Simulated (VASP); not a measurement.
# A VASP study of AlFe (LDA): structure first, properties next, part 2 of 6

Wanted: the relaxed cell of AlFe and its properties. The start is a cell from a database of measured crystal structures.

VASP 6.6.1, plane waves and PAW; the level of theory is named at each step.

So far, moment of the cell, from the last line of the log (μB): step 2 (magnetic order: ferromagnetic) 0.754.

**4. Magnetic order: antiferromagnetic, q = (1/2, 1/2, 1/2)**

Level of this step: LDA, spin-polarised from an antiferromagnetic start; plane waves and PAW (Al, Fe) (VASP).

Next, a pattern with opposite moments, which needs a doubled cell; q is given in the reciprocal vectors of the primitive cell.

Contents of INCAR:

```
SYSTEM = AlFe
PREC = Accurate
ENCUT = 400
EDIFF = 1E-06
NELM = 100
ISMEAR = 1
SIGMA = 0.2
LREAL = .FALSE.
ALGO = Normal
GGA = CA
NBANDS = 19
ISPIN = 2
MAGMOM = 0 0 3 -3
LASPH = .TRUE.
LMAXMIX = 4
LORBIT = 11
LWAVE = .FALSE.
LCHARG = .FALSE.
KPAR = 4
ISIF = 2
```

Contents of POSCAR:

```
AlFe
1.0
    5.8200000000      0.0000000000      0.0000000000
    2.9100000000      2.9100000000      0.0000000000
    2.9100000000      0.0000000000      2.9100000000
Al Fe
2 2
Direct
    0.0000000000      0.0000000000      0.0000000000
    0.5000000000      0.0000000000      0.0000000000
    0.7500000000      0.5000000000      0.5000000000
    0.2500000000      0.5000000000      0.5000000000
```

Contents of KPOINTS:

```
Automatic mesh
0
Gamma
8 8 8
0 0 0
```

The projector-augmented-wave data sets are Al and Fe (LDA family, release 64).

Command:

```sh
mpirun -np 4 vasp_std
```

What it wrote:

```text
[... set-up lines as in an earlier step ...]
 entering main loop
       N       E                     dE             d eps       ncg     rms          rms(c)
DAV:   1     0.996979642828E+02    0.99698E+02   -0.74236E+03  2212   0.978E+02
DAV:   2    -0.264974206602E+02   -0.12620E+03   -0.11882E+03  2204   0.239E+02
DAV:   3    -0.310904243099E+02   -0.45930E+01   -0.44281E+01  2646   0.589E+01
DAV:   4    -0.312137824599E+02   -0.12336E+00   -0.12290E+00  2932   0.833E+00
DAV:   5    -0.312167015633E+02   -0.29191E-02   -0.29179E-02  2765   0.131E+00    0.207E+01
DAV:   6    -0.350075901569E+02   -0.37909E+01   -0.56098E+01  2749   0.126E+02    0.253E+01
DAV:   7    -0.283389192013E+02    0.66687E+01   -0.38198E+01  2654   0.857E+01    0.413E+00
DAV:   8    -0.283417591931E+02   -0.28400E-02   -0.71652E-01  2879   0.821E+00    0.276E+00
DAV:   9    -0.283395120909E+02    0.22471E-02   -0.18519E-01  3512   0.625E+00    0.996E-01
DAV:  10    -0.283415335514E+02   -0.20215E-02   -0.29026E-02  3475   0.230E+00    0.629E-01
DAV:  11    -0.283421230111E+02   -0.58946E-03   -0.43301E-03  3485   0.912E-01    0.279E-01
DAV:  12    -0.283427022395E+02   -0.57923E-03   -0.26519E-03  3494   0.822E-01    0.163E-01
DAV:  13    -0.283427499891E+02   -0.47750E-04   -0.39949E-04  3474   0.282E-01    0.713E-02
DAV:  14    -0.283427737286E+02   -0.23740E-04   -0.97420E-05  3561   0.152E-01    0.409E-02
DAV:  15    -0.283427836130E+02   -0.98843E-05   -0.96342E-05  3421   0.161E-01    0.917E-03
DAV:  16    -0.283427839729E+02   -0.35993E-06   -0.55318E-06  1706   0.321E-02
   1 F= -.28342784E+02 E0= -.28340337E+02  d E =-.733946E-02  mag=    -0.0000
```

Wall time 23 s (4 MPI ranks of AMD EPYC 7R43, shared host); peak memory 0.61 GiB.

From OUTCAR (step 4):

```text
  LATTYP: Found a face centered cubic cell.
 ALAT       =     5.8200000000

The static configuration has the point symmetry O_h .

 Found     29 irreducible k-points:

   k-points           NKPTS =     29   k-points in BZ     NKDIM =     29   number of bands    NBANDS=     19

   dimension x,y,z NGX =    40 NGY =   28 NGZ =   28
   dimension x,y,z NGXF=    80 NGYF=   56 NGZF=   56

   ENCUT  =  400.0 eV  29.40 Ry    5.42 a.u.   9.49  6.71  6.71*2*pi/ulx,y,z

   NELECT =      22.0000    total number of electrons

 E-fermi :   7.3091

 spin component 1
 k-point     1 :       0.0000    0.0000    0.0000
  band No.  band energies     occupation
    ...
      2       4.1719      1.00000
      3       4.1719      1.00000
      4       4.1719      1.00000
      5       5.1962      1.00000
      6       5.1962      1.00000
      7       7.4686      0.01059
      8       7.4686      0.01059
      9       7.4686      0.01059
     10       8.0942     -0.00000
     11       8.0942     -0.00000
    ...

 k-point     2 :       0.1250    0.0000    0.0000
  band No.  band energies     occupation
    ...
      2       3.9180      1.00000
      3       4.2736      1.00000
      4       4.2736      1.00000
      5       5.2185      1.00000
      6       5.2185      1.00000
      7       7.3542      0.31460
      8       7.3941      0.17388
      9       7.3941      0.17387
     10       7.8309     -0.00070
     11       7.8309     -0.00070
    ...

 k-point     3 :       0.2500    0.0000    0.0000
  band No.  band energies     occupation
    ...
      7       7.0484      1.03460
      8       7.1695      0.95917
      9       7.1695      0.95917
     10       7.3065      0.51097
     11       7.3065      0.51097
     12       7.5205     -0.03006
     13      10.6978     -0.00000
     14      10.6978     -0.00000
     15      12.0262      0.00000
     16      12.1018      0.00000
    ...

 k-point     4 :       0.3750    0.0000    0.0000
  band No.  band energies     occupation
    ...
      8       6.6806      1.00004
      9       6.8424      1.00236
     10       6.8424      1.00236
     11       6.8446      1.00247
     12       6.8446      1.00247
     13      10.8438     -0.00000
     14      10.8438     -0.00000
     15      11.4418      0.00000
     16      11.4418      0.00000
     17      12.4727      0.00000
    ...

  Total       -5.3078910     -5.3078910     -5.3078910      0.0000000      0.0000000      0.0000000
  in kB     -172.5534389   -172.5534389   -172.5534389      0.0000000      0.0000000      0.0000000
  external PRESSURE =    -172.5534389 kB  Pullay stress =       0.0000000 kB

  energy-cutoff  :      400.00
  volume of cell :       49.28
      direct lattice vectors                 reciprocal lattice vectors
     5.820000000  0.000000000  0.000000000     0.171821306 -0.171821306 -0.171821306
     2.910000000  2.910000000  0.000000000     0.000000000  0.343642612  0.000000000
     2.910000000  0.000000000  2.910000000     0.000000000  0.000000000  0.343642612

 POSITION                                       TOTAL-FORCE (eV/Angst)
 -----------------------------------------------------------------------------------
      0.00000      0.00000      0.00000        -0.000000      0.000000      0.000000
      2.91000      0.00000      0.00000        -0.000000     -0.000000      0.000000
      7.27500      1.45500      1.45500         0.000000      0.000000     -0.000000
      4.36500      1.45500      1.45500         0.000000      0.000000      0.000000
 -----------------------------------------------------------------------------------
    total drift:                                0.000000      0.000000      0.000000

  FREE ENERGIE OF THE ION-ELECTRON SYSTEM (eV)
  ---------------------------------------------------
  free  energy   TOTEN  =       -28.3427839729 eV

  energy  without entropy=      -28.3354445175  energy(sigma->0) =      -28.34033749

 total charge
# of ion       s       p       d       tot
------------------------------------------
    1        0.401   0.425   0.000   0.826
    2        0.401   0.425   0.000   0.826
    3        0.418   0.464   6.491   7.374
    4        0.418   0.464   6.491   7.374
--------------------------------------------------
tot          1.640   1.779  12.982  16.400

 magnetization (x)
# of ion       s       p       d       tot
------------------------------------------
    1        0.000   0.000   0.000   0.000
    2        0.000   0.000   0.000   0.000
    3        0.000   0.000   0.000   0.000
    4       -0.000  -0.000  -0.000  -0.000
--------------------------------------------------
tot          0.000   0.000   0.000   0.000

[... 1 part as in an earlier step ...]

[... 6 further parts left out ...]
```

At this level the cell is under a tension of 17.3 GPa, so at these settings it is away from equilibrium.

Numbers from this step:

```yaml
scf_cycles: 16
irreducible_k_points: 29
symmetry_operations: 48
free_energy_toten: -28.34 eV
energy_at_zero_smearing: -28.34 eV
fermi_energy: 7.309 eV
pressure: -17.26 GPa
```

The spin moment in the PAW sphere vanishes on all atoms.

The energy lies +11.3 meV an atom from the first pattern. The moments fall under 0.1 μB, and the mesh shows no gap.

**5. Magnetic order: antiferromagnetic, q = (1/2, 1/2, 0)**

Next, a pattern with opposite moments, which needs a doubled cell; q is given in the reciprocal vectors of the primitive cell.

INCAR is that of step 4.

Contents of POSCAR:

```
AlFe
1.0
    5.8200000000      0.0000000000      0.0000000000
    2.9100000000      2.9100000000      0.0000000000
    0.0000000000      0.0000000000      2.9100000000
Al Fe
2 2
Direct
    0.0000000000      0.0000000000      0.0000000000
    0.5000000000      0.0000000000      0.0000000000
    0.0000000000      0.5000000000      0.5000000000
    0.5000000000      0.5000000000      0.5000000000
```

KPOINTS is that of step 4.

Command:

```sh
mpirun -np 4 vasp_std
```

What it wrote:

```text
[... set-up lines as in an earlier step ...]
 entering main loop
       N       E                     dE             d eps       ncg     rms          rms(c)
DAV:   1     0.992512196111E+02    0.99251E+02   -0.74965E+03  5700   0.980E+02
DAV:   2    -0.268544338533E+02   -0.12611E+03   -0.11861E+03  5703   0.239E+02
DAV:   3    -0.314790677872E+02   -0.46246E+01   -0.44792E+01  6890   0.587E+01
DAV:   4    -0.315899333731E+02   -0.11087E+00   -0.11050E+00  7551   0.799E+00
DAV:   5    -0.315928389932E+02   -0.29056E-02   -0.29050E-02  7201   0.128E+00    0.201E+01
DAV:   6    -0.353281108987E+02   -0.37353E+01   -0.61665E+01  7220   0.130E+02    0.268E+01
DAV:   7    -0.283859807085E+02    0.69421E+01   -0.38822E+01  6708   0.877E+01    0.387E+00
DAV:   8    -0.283753707311E+02    0.10610E-01   -0.66003E-01  6697   0.658E+00    0.243E+00
DAV:   9    -0.283462017796E+02    0.29169E-01   -0.76639E-02  8189   0.355E+00    0.127E+00
DAV:  10    -0.283415530286E+02    0.46488E-02   -0.27290E-02  9262   0.198E+00    0.572E-01
DAV:  11    -0.283413847015E+02    0.16833E-03   -0.22806E-03  8752   0.571E-01    0.248E-01
DAV:  12    -0.283417319009E+02   -0.34720E-03   -0.82679E-04  9527   0.363E-01    0.253E-01
DAV:  13    -0.283418126703E+02   -0.80769E-04   -0.84170E-04  8878   0.407E-01    0.129E-01
DAV:  14    -0.283419001623E+02   -0.87492E-04   -0.53544E-04  9054   0.309E-01    0.793E-02
DAV:  15    -0.283419409414E+02   -0.40779E-04   -0.19538E-04  9078   0.185E-01    0.597E-02
DAV:  16    -0.283419791285E+02   -0.38187E-04   -0.38871E-04  8911   0.276E-01    0.308E-02
DAV:  17    -0.283419944366E+02   -0.15308E-04   -0.43079E-04  8896   0.278E-01    0.593E-03
DAV:  18    -0.283419958851E+02   -0.14484E-05   -0.17532E-05  8579   0.412E-02    0.265E-03
DAV:  19    -0.283419959503E+02   -0.65199E-07   -0.22207E-07  3518   0.485E-03
   1 F= -.28341996E+02 E0= -.28338729E+02  d E =-.980228E-02  mag=    -0.0000
```

Elapsed: 49 s, on 4 MPI ranks; peak memory 0.7 GiB; 3.2 min of CPU time.

OUTCAR, selected parts (step 5):

```text
   k-points           NKPTS =     75   k-points in BZ     NKDIM =     75   number of bands    NBANDS=     19

   ENCUT  =  400.0 eV  29.40 Ry    5.42 a.u.   9.49  6.71  4.75*2*pi/ulx,y,z

   NELECT =      22.0000    total number of electrons

 E-fermi :   7.3567

 spin component 1
 k-point     1 :       0.0000    0.0000    0.0000
  band No.  band energies     occupation
    ...
      5       5.3023      1.00000
      6       5.4060      1.00000
      7       5.4060      1.00000
      8       6.6463      1.00000
      9       6.6463      1.00000
     10       7.4656      0.10649
     11       7.5451     -0.01802
     12       7.5451     -0.01802
     13       8.0684     -0.00000
     14      10.6413     -0.00000
    ...

 k-point     2 :       0.1250    0.0000    0.0000
  band No.  band energies     occupation
    ...
      5       5.2054      1.00000
      6       5.3983      1.00000
      7       5.9425      1.00000
      8       6.6501      1.00000
      9       6.6672      1.00001
     10       7.3768      0.41539
     11       7.4977      0.03841
     12       7.5243      0.00088
     13       8.1795     -0.00000
     14      10.9060     -0.00000
    ...

  Total       -4.8498171     -4.8498171     -5.4501471      0.0000000     -0.0000000     -0.0000000
  in kB     -157.6619826   -157.6619826   -177.1780187      0.0000000     -0.0000000     -0.0000000
  external PRESSURE =    -164.1673279 kB  Pullay stress =       0.0000000 kB

 POSITION                                       TOTAL-FORCE (eV/Angst)
 -----------------------------------------------------------------------------------
      0.00000      0.00000      0.00000        -0.000000      0.000000      0.000000
      2.91000      0.00000      0.00000        -0.000000      0.000000      0.000000
      1.45500      1.45500      1.45500         0.000000     -0.000000     -0.000000
      4.36500      1.45500      1.45500        -0.000000      0.000000      0.000000
 -----------------------------------------------------------------------------------
    total drift:                                0.000000      0.000000     -0.000000

  FREE ENERGIE OF THE ION-ELECTRON SYSTEM (eV)
  ---------------------------------------------------
  free  energy   TOTEN  =       -28.3419959503 eV

  energy  without entropy=      -28.3321936659  energy(sigma->0) =      -28.33872852

 magnetization (x)
# of ion       s       p       d       tot
------------------------------------------
    1        0.000   0.000   0.000   0.000
    2        0.000   0.000   0.000   0.000
    3        0.005   0.001   0.593   0.599
    4       -0.005  -0.001  -0.593  -0.599
--------------------------------------------------
tot          0.000   0.000   0.000   0.000

[... 1 part as in an earlier step ...]

[... 14 further parts left out ...]
```

At this level the cell is under a tension of 16.4 GPa, so at these settings it is away from equilibrium.

Numbers from this step:

```
SCF cycles           : 19
irreducible k-points : 75
symmetry operations  : 16
Fermi energy         : 7.357 eV
pressure             : -16.42 GPa
```

Spin moment in the PAW sphere by atom:

| atom | spin moment in the PAW sphere (μB) |
| --- | --- |
| Al1 | 0.000 |
| Al2 | 0.000 |
| Fe3 | 0.599 |
| Fe4 | -0.599 |

The energy lies +11.7 meV an atom from the first pattern. The run ends antiferromagnetic with a largest moment of 0.60 μB, and the mesh shows no gap.

**6. The orders side by side**

This step: collinear orders at LDA; plane waves and PAW (VASP 6.6.1).

This step runs nothing: it gathers the runs above.

Patterns, by row:

| start | atoms | energy less that of the first (meV/atom) | largest site moment (μB) | end state |
| --- | --- | --- | --- | --- |
| ferromagnetic | 2 | 0 | 0.78 | ferromagnetic |
| antiferromagnetic, q = (0, 0, 1/2) | 4 | 13.7 | 0.7 | antiferromagnetic |
| antiferromagnetic, q = (1/2, 1/2, 1/2) | 4 | 11.3 | 0 | non-magnetic |
| antiferromagnetic, q = (1/2, 1/2, 0) | 4 | 11.7 | 0.6 | antiferromagnetic |

The session goes on in the lowest magnetic state found: ferromagnetic. The next one lies 11.7 meV an atom higher.

(Continued in part 3 of 6.)

[Lines on the potential files, build, host, timing and source positions are cut from VASP's logs without a mark.]

[Logs are printed without paths, hosts, clocks, repeated set-up lines and the standing remarks that a program may print on its own settings, such as how far it seeks lower states.]

[Hosts, paths, dates, database ids (printed as entryN), source tags and the programs' standing remarks are cut or masked in the printed files.]

[A measured line is paired with the nearest computed mode of its activity, which favours agreement.]

[In band tables of VASP the shares of atoms and orbitals are scaled to a sum of 1 inside the atoms' spheres.]
